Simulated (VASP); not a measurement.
IrS: single point with PBE0(alpha)

IrS:

```xyz
2
Lattice="3.4897 0.0000 0.0000 -1.7448 3.0222 0.0000 0.0000 0.0000 4.3457" Properties=species:S:1:pos:R:3 pbc="T T T"
Ir    0.0000    0.0000    2.1728
S     1.7448    1.0074    0.0000
```

The cell was built by a generator and needn't be a form met in nature.

* Program: VASP 6.6.1
* Task: single point
* Functional: PBE0(alpha)
* Potentials or basis: VASP PAW PBE potentials, release 64 (Ir, S)
* Cutoff: 520 eV
* k mesh: 5 × 5 × 3
* Occupations: fermi-dirac, width 0.05 eV
* Spin: no spin polarisation

| Property | Result |
| --- | --- |
| Pressure | -37.2 GPa |
| Band gap on the k mesh | none (metal or under the smearing width) |

Stress tensor (GPa, compression positive):
```
-29.73   0.00   0.00
  0.00 -29.73   0.00
  0.00   0.00 -52.14
```

Levels at points of the mesh, in eV from the Fermi level:
```tsv
k point	band 5	band 6	band 7	band 8	band 9	band 10
(0.00, 0.00, 0.00)	-3.67	-1.69	-1.69	1.38	1.38	1.39
```

Run time: 2.3 min on 1 thread of Intel(R) Xeon(R) 6975P-C (Granite Rapids) (shared host), peak memory 0.17 GiB.

Caveat: the k mesh is coarse (spacing up to 0.48 Å⁻¹), so the values aren't converged, least of all with exact exchange; the pressure on the cell as given is tens of GPa; the PAW data sets were made with another functional, which shifts forces and pressure a little. The run has no spin-orbit coupling, so splittings on Ir are missing.
